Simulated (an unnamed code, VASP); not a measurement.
# GaP (GaP(110)): VASP beside the unnamed code, part 2 of 2

Wanted: the spread between two codes on one cell, functional and k mesh. The cell is taken from a series of runs on this material, whose earlier steps may have relaxed, scaled, displaced or heated it; both programs get it as it stands.

VASP 6.6.1 and the unnamed code.

So far: The structure; VASP: single point, PBE.

**3. The unnamed code: single point, PBE**

Level of this step: the unnamed code beside VASP: Kohn-Sham DFT, plane waves, PBE (unnamed code).

The unnamed code runs on its default PAW (the set named soft_2) files.

The same cell, functional, mesh and smearing now go to the unnamed code, which takes its cutoff from its data sets.

input.yaml reads:

```yaml
crystal:
  lattice:
    - [4.03045539, 0.0, 0.0]
    - [0.0, 5.69992467, 0.0]
    - [0.0, 0.0, 31.43760766]
  atoms:
    - { symbol: Ga, position: [0.0, 0.06117143, 0.26904502] }
    - { symbol: Ga, position: [0.5, 0.490524, 0.31341987] }
    - { symbol: Ga, position: [0.0, 0.99370078, 0.37785601] }
    - { symbol: Ga, position: [0.5, 0.49216629, 0.43820127] }
    - { symbol: Ga, position: [0.0, 0.99392108, 0.5] }
    - { symbol: Ga, position: [0.5, 0.49216629, 0.56179873] }
    - { symbol: Ga, position: [0.0, 0.99370078, 0.62214399] }
    - { symbol: Ga, position: [0.5, 0.490524, 0.68658013] }
    - { symbol: Ga, position: [0.0, 0.06117143, 0.73095498] }
    - { symbol: P, position: [0.0, 0.73444532, 0.31586713] }
    - { symbol: P, position: [0.5, 0.25845377, 0.24933389] }
    - { symbol: P, position: [0.0, 0.73745021, 0.43872825] }
    - { symbol: P, position: [0.5, 0.24026113, 0.37662769] }
    - { symbol: P, position: [0.0, 0.73745021, 0.56127175] }
    - { symbol: P, position: [0.5, 0.23973305, 0.5] }
    - { symbol: P, position: [0.0, 0.73444532, 0.68413287] }
    - { symbol: P, position: [0.5, 0.24026113, 0.62337231] }
    - { symbol: P, position: [0.5, 0.25845377, 0.75066611] }
hamiltonian:
  xc: pbe
  pseudopotentials: { kind: paw }
kpoints:
  mp_grid: { grid: [6, 4, 1] }
scf:
  occupations: { method: gaussian, width: 0.03 }
  n_extra_bands: 8
efield:
  axis: 3
  dipole_correction: true
  ramp_width: 0.04
output:
  forces: true
  eigenvalues: true
```

Command:

```sh
dft run input.yaml --threads 8 --pin off --max-ram 18432MiB --backend cpu --events-out ev --progress --plain --runs-dir out
```

Numbers of over 12 decimals in the logs are rounded to 6 here.

The program printed:

```text
scf.n_extra_bands = 8 over 81 filled bands (N_el = 162.0): the run solves 89 bands
Engine: dft, aarch64-unknown-linux-gnu
Pseudopotentials: kind: paw
Pseudopotential: Ga, paw, valence charge 13, recommended cutoff 420 eV (normal), Ga.paw
Pseudopotential: P, paw, valence charge 5, recommended cutoff 420 eV (normal), P.paw
Functional definition: PBE
  parameter kappa = 0.804
  parameter beta = 0.066725
  exchange = pbe_x(kappa = kappa, mu = beta*pi^2/3)
  correlation = pbe_c(beta = beta)
Crystal: 18 atoms, lattice volume = 722.225 Å³
Basis set: ecut = 420 eV, 14207 PW (Γ), exchange–correlation on 54×80×432 points (8 copies of the dense FFT grid, shifted against one another)
Bands: 89, of which v1, the nominal top of the filled ones, is band 81 counted from 1 (80 counted from 0)
Symmetry: 2 space group operations
k-points: 12 of 24 (time reversal used)
Non-local potential: Ga, projectors of the file, l = 0: 2, l = 1: 2, l = 2: 3, l = 3: 1
Non-local potential: P, projectors of the file, l = 0: 2, l = 1: 2, l = 2: 2
PAW form: soft (Blöchl's): semilocal exchange-correlation on the pseudo side does not see the compensation charge
PAW one-centre angular grid: Ga, 590 points (default); XC on 64 Gauss nodes
PAW one-centre angular grid: P, 110 points (default); XC on 64 Gauss nodes
Initial density: superposition of atomic densities (neutral atoms: chi_scale 0, normalization atom), corrected by the library's trained network
Initial wavefunctions: pseudopotential atomic-orbital guess
Functional: x = pbe(κ = 0.804, μ = 0.219515), c = pbe(β = 0.066725)
SCF iter   1: F=—  HF=-40853.503373 eV  |F-HF|=—  |Δ(HF+E_count)|=         —  Δρ=1.64e-3  dr2=1.09e-1  ethr=1.77e-3  p=0.000 e·Å  D=3.46e-14 V/Å  ΔV_dip=-0.00 eV  dr2_dipole=3.35e-8  V_vac-E_F(+/−)=4.75/4.75 eV  ⟨swp⟩=8.7  Hψ=4959  notcnv=0
efield: sawtooth ramp at fractional position 0.9800 (placed from the atoms, in the widest stretch of the axis that holds none; the zero of the levels goes with the place), width 0.0400; the density the first Hamiltonian is built on has a dipole p = 0.000 e·Å; the dipole correction subtracts the counter field D = 3.46e-14 V/Å, which shifts the + side's vacuum level by -0.00 eV against the − side's; the planar-averaged density in the ramp window peaks in size at 7.2e-6 e/Å³
preconditioner: auto → Resta (q_TF=auto, 2.127 Å⁻¹)  ε∞=3.0  [insulator: Δε(μ)=1.254 eV  Ē_g=12.490 eV  σ=0.030 eV  W_gap=1.00  n_scr=124 (ndim 8)  ℏωp=17.6 eV  f_vac=0.429  D(μ)=0.00/eV (n_scr^D=0)  ε∞_Penn≈3.0  vacuum switching on, ρ_ref=1.1e-2 e/Å³]
SCF iter   2: F=—  HF=-40853.486819 eV  |F-HF|=—  |Δ(HF+E_count)|=   1.66e-2  Δρ=1.08e-3  dr2=5.40e-2  ethr=6.70e-5  p=-0.000 e·Å  D=-2.48e-5 V/Å  ΔV_dip=0.00 eV  dr2_dipole=1.25e-7  V_vac-E_F(+/−)=4.95/4.95 eV  ⟨swp⟩=3.9  Hψ=2477  notcnv=0  defer=32
SCF iter   3: F=—  HF=-40853.481393 eV  |F-HF|=—  |Δ(HF+E_count)|=   5.43e-3  Δρ=5.89e-4  dr2=3.04e-3  ethr=3.34e-5  p=0.000 e·Å  D=2.11e-6 V/Å  ΔV_dip=-0.00 eV  dr2_dipole=2.04e-9  V_vac-E_F(+/−)=4.86/4.86 eV  ⟨swp⟩=2.4  Hψ=1305  notcnv=0  defer=32
SCF iter   4: F=—  HF=-40853.482769 eV  |F-HF|=—  |Δ(HF+E_count)|=   1.38e-3  Δρ=2.93e-4  dr2=1.09e-3  ethr=1.87e-6  p=-0.000 e·Å  D=-1.83e-5 V/Å  ΔV_dip=0.00 eV  dr2_dipole=8.73e-8  V_vac-E_F(+/−)=4.83/4.83 eV  ⟨swp⟩=2.1  Hψ=2020  notcnv=0  defer=32
SCF iter   5: F=—  HF=-40853.482465 eV  |F-HF|=—  |Δ(HF+E_count)|=   3.04e-4  Δρ=1.03e-4  dr2=1.12e-4  ethr=6.75e-7  p=0.000 e·Å  D=8.94e-6 V/Å  ΔV_dip=-0.00 eV  dr2_dipole=2.30e-8  V_vac-E_F(+/−)=4.83/4.83 eV  ⟨swp⟩=2.0  Hψ=1928  notcnv=0  defer=32
SCF iter   6: F=—  HF=-40853.482499 eV  |F-HF|=—  |Δ(HF+E_count)|=   3.38e-5  Δρ=2.87e-5  dr2=1.67e-5  ethr=6.92e-8  p=-0.000 e·Å  D=-3.29e-5 V/Å  ΔV_dip=0.00 eV  dr2_dipole=2.89e-7  V_vac-E_F(+/−)=4.83/4.83 eV  ⟨swp⟩=2.5  Hψ=2035  notcnv=0  defer=32
SCF iter   7: F=—  HF=-40853.482668 eV  |F-HF|=—  |Δ(HF+E_count)|=   1.69e-4  Δρ=1.32e-5  dr2=3.31e-6  ethr=1.03e-8  p=0.000 e·Å  D=6.90e-5 V/Å  ΔV_dip=-0.00 eV  dr2_dipole=1.26e-6  V_vac-E_F(+/−)=4.83/4.83 eV  ⟨swp⟩=2.2  Hψ=2043  notcnv=0  defer=32
SCF iter   8: F=—  HF=-40853.482668 eV  |F-HF|=—  |Δ(HF+E_count)|=   2.91e-7  Δρ=5.46e-6  dr2=1.08e-6  ethr=2.04e-9  p=-0.000 e·Å  D=-5.94e-5 V/Å  ΔV_dip=0.00 eV  dr2_dipole=9.26e-7  V_vac-E_F(+/−)=4.83/4.83 eV  ⟨swp⟩=2.4  Hψ=2018  notcnv=0  defer=32
SCF iter   9: F=—  HF=-40853.482668 eV  |F-HF|=—  |Δ(HF+E_count)|=   7.13e-8  Δρ=3.68e-6  dr2=1.11e-7  ethr=6.65e-10  p=0.000 e·Å  D=9.09e-6 V/Å  ΔV_dip=-0.00 eV  dr2_dipole=2.69e-8  V_vac-E_F(+/−)=4.83/4.83 eV  ⟨swp⟩=2.2  Hψ=1264  notcnv=0  defer=32
SCF iter  10: F=-40853.482668 eV  HF=-40853.482668 eV  |F-HF|=1.41e-8  |Δ(HF+E_count)|=   2.87e-8  Δρ=1.49e-6  dr2=1.53e-8  ethr=6.17e-11  p=0.000 e·Å  D=1.14e-7 V/Å  ΔV_dip=-0.00 eV  dr2_dipole=3.34e-12  V_vac-E_F(+/−)=4.83/4.83 eV  ⟨swp⟩=11.3  Hψ=5202  notcnv=0
SCF 1 converged in 10 iterations: F = -40853.482668 eV  dr2 = 1.53e-8
  greatest PAW one-centre occupation: 0.995 electrons in one spin orbital (limit 2), on the Ga atom at site 8 (counted from 0), in its partial waves of l = 2
SCF converged after 10 iterations
Free energy (F): -40853.482668 eV
Harris-Foulkes:  -40853.482668 eV  (|F-HF|=1.41e-8)
Internal energy: -40853.482668 eV  (E = F + TS)
E sigma→0 (E₀):  -40853.482668 eV
Fermi energy:    1.459063 eV
Dipole field:    D = -0.000001 V/Å  (p = -0.000005 e·Å, saw-weighted, corrected)
Work function:   Φ+ = 4.8277 eV   Φ− = 4.8276 eV
Levels:          The Fermi level and band energies are counted from a zero that moves with the ramp; work functions are not
--- Per-component energies (eV) ---
  E_band       = -1489.320914
  E_kinetic    = 1648.595546
  E_local      = -134212.737681  (includes V_loc(G=0)·N_el)
  E_nonlocal   = 4127.366713
  E_hartree    = 65886.732383
  E_xc         = -1162.537213
  E_vxc        = -1051.588834  (∫ρ·V_xc dr)
  E_paw        = -23026.524074  (= ΣΔE_a)
  E_vpaw       = -3774.415211  (= ΣTr[D̂ρ^β])
  E_aug_tail   = -0.001014  (compensation charges beyond the density's cutoff)
  E_efield     = 0.000000  (sawtooth field / dipole correction)
  E_vefield    = 0.000000  (∫n·V_field dr)
  E_ewald      = 45885.622672
  E_smearing   = -0.000000  (= −TS)
  E_closure    = -0.000000  (closes the sum)
  Σ components = -40853.482668   (vs F -40853.482668, Δ=0.00e0)
--- Forces (eV/Å), atoms counted from 1 ---
  atom   1  Ga     0.00000000    -0.01658641     0.01411234
  atom   2  Ga     0.00000000     0.00415919     0.02513494
  atom   3  Ga    -0.00000000    -0.02480931    -0.01273162
  atom   4  Ga     0.00000000    -0.02101548     0.01124542
  atom   5  Ga     0.00000000    -0.01146417    -0.00000133
  atom   6  Ga     0.00000000    -0.02101568    -0.01124771
  atom   7  Ga     0.00000000    -0.02480974     0.01273007
  atom   8  Ga    -0.00000000     0.00415876    -0.02513589
  atom   9  Ga    -0.00000000    -0.01658676    -0.01411305
  atom  10  P     -0.00000000     0.01587378     0.00264383
  atom  11  P      0.00000000    -0.01596958     0.10427212
  atom  12  P      0.00000000     0.03807722     0.01420625
  atom  13  P      0.00000000     0.03250628    -0.00067502
  atom  14  P      0.00000000     0.03807718    -0.01420493
  atom  15  P      0.00000000    -0.01299643     0.00000074
  atom  16  P     -0.00000000     0.01587460    -0.00264337
  atom  17  P      0.00000000     0.03250661     0.00067531
  atom  18  P     -0.00000000    -0.01596942    -0.10427195
  max |Σ_I F_I| component: 1.06e-5 eV/Å
--- Band table (eV; the first three rows and the last of 12) ---
  k-point 0: bands = [... 77 lower, 0.6933, 0.7121, 0.7760, 0.7990, 2.1407, 2.5006, 2.5253, 2.7694, ... 4 higher]
  k-point 1: bands = [... 77 lower, 0.2353, 0.2520, 0.5167, 0.6029, 2.5025, 2.6032, 2.6336, 2.6953, ... 4 higher]
  k-point 2: bands = [... 77 lower, -0.1672, -0.1230, 0.2350, 0.2355, 2.1935, 2.2731, 2.4238, 2.7090, ... 4 higher]
  k-point 11: bands = [... 77 lower, -0.2273, -0.1321, 0.2663, 0.4890, 2.3378, 2.8090, 2.9361, 3.6353, ... 4 higher]
```

It took 29 s on 8 threads of Arm Neoverse N1, shared host; peak memory 2.6 GiB.

In the SCF lines HF is the Harris–Foulkes energy and dr2 the Hartree energy of the density residual, in eV; the loop may stop once dr2 is under the threshold and the program's other checks hold. Hψ counts applications of the Hamiltonian.

**4. Comparison**

Known differences besides the potentials themselves: the cutoff is 420 eV in the unnamed code and 650 eV in VASP; VASP leaves aspherical gradient terms in its spheres out (LASPH is not set), the unnamed code keeps them. Total energies have different zeros and are not compared.

Compared:

| quantity | unnamed code | VASP | difference |
| --- | --- | --- | --- |
| gap on the k mesh (eV) | 1.320 | 1.312 | +0.008 |

Forces on 8 of the 18 atoms, those with the largest forces and the largest differences (eV/Å; atoms numbered as in POSCAR):

| atom | unnamed code x, y, z | VASP x, y, z |
| --- | --- | --- |
| Ga2 | 0.000, 0.004, 0.025 | 0.000, 0.004, 0.028 |
| P11 | 0.000, -0.016, 0.104 | 0.000, -0.010, 0.086 |
| P12 | 0.000, 0.038, 0.014 | 0.000, 0.035, 0.015 |
| P13 | 0.000, 0.033, -0.001 | 0.000, 0.031, -0.001 |
| P14 | 0.000, 0.038, -0.014 | 0.000, 0.035, -0.015 |
| P16 | 0.000, 0.016, -0.003 | 0.000, 0.009, -0.004 |
| P17 | 0.000, 0.033, 0.001 | 0.000, 0.031, 0.001 |
| P18 | 0.000, -0.016, -0.104 | 0.000, -0.010, -0.086 |

The forces differ by 4.1 meV/Å r.m.s., which is 18.8 % of the r.m.s. force of 0.02 eV/Å (both taken over all components). A gap on the mesh is an upper bound, since the band edges may lie between its points.

**5. Further runs**

Further runs change the set-up of one program: the unnamed code's method, potentials or start, or VASP's data sets, cutoff or form of LDA. The table gives the unnamed code less VASP for each quantity, since a change that brings one quantity closer may part another.

```
                                 run  r.m.s. force difference (meV/Å)  gap on the k mesh (eV)
                            as above                              4.1                  0.0081
VASP with the data sets Ga_h and P_h                              1.5                 -5.1e-4
```

**6. What came out**

```json
{
 "difference in gap on the k mesh (single point, PBE)": "0.0081 eV"
}
```

What this shows: The difference in gap on the k mesh is 0.0081 eV (single point, PBE), within the 0.08 eV picked in this series as the mark of a large difference. Single point, PBE, VASP with the data sets Ga_h and P_h: r.m.s. force difference goes from 4.1 to 1.5 meV/Å; the difference in gap on the k mesh goes from 0.0081 to -5.1e-4 eV. Such differences can come from data sets, numerical settings and the points named under the comparisons, not from the functional's error against experiment.

[Lines on the potential files, build, host, timing and source positions are cut from VASP's logs without a mark.]

[Logs are printed without paths, hosts, clocks, repeated set-up lines and the standing remarks that a program may print on its own settings, such as how far it seeks lower states.]

[Hosts, paths, dates, database ids (printed as entryN), source tags and the programs' standing remarks are cut or masked in the printed files.]
